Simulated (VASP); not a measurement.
Level of theory: revTPSS meta-GGA, VASP's PBE PAW potentials (set 64) (plane waves; VASP).

The input files of a VASP run:

### KPOINTS
```
Automatic mesh
0
Gamma
8 8 5
0 0 0
```

**INCAR**
```
SYSTEM = MnSb
PREC = Accurate; ENCUT = 520; LREAL = .FALSE.
LASPH = .TRUE.
EDIFF = 1E-6; NELM = 100; ALGO = Normal
LMAXMIX = 4; LMIXTAU = .TRUE.
ISMEAR = 1; SIGMA = 0.1
METAGGA = RTPSS
MAGMOM = 2*3.2 2*-0.1
ISPIN = 2
IBRION = 2; NSW = 60; ISIF = 3
EDIFFG = -0.02
LWAVE = .FALSE.; LCHARG = .FALSE.; LORBIT = 10
```

### POSCAR
```
MnSb
1
    1.9907004553    -3.4479944047     0.0000000000
    1.9907004553     3.4479944047     0.0000000000
    0.0000000000     0.0000000000     5.5310968183
Mn Sb
2 2
Direct
  0.0000000000   0.0000000000   0.5000000000
  0.0000000000   0.0000000000   0.0000000000
  0.3333330000   0.6666670000   0.2500000000
  0.6666670000   0.3333330000   0.7500000000
```

POTCAR, in this order: Mn_pv Sb (PBE.64 set). Program: vasp_std.

**Question.** What will the output report for the number of irreducible k-points (NKPTS), largest plane-wave count, number of space-group operations, FFT grid (NGX, NGY, NGZ)?

**Answer.** 
```yaml
number of irreducible k-points (NKPTS): 30
largest_plane_wave_count: 2091
number_of_space_group_operations: 24
FFT grid (NGX, NGY, NGZ): 30 × 30 × 42
```

The compound is MnSb in the NiAs type structure. This run relaxes it. Symmetry was kept, so distortions that lower it aren't found. The start is the result of an earlier pass.
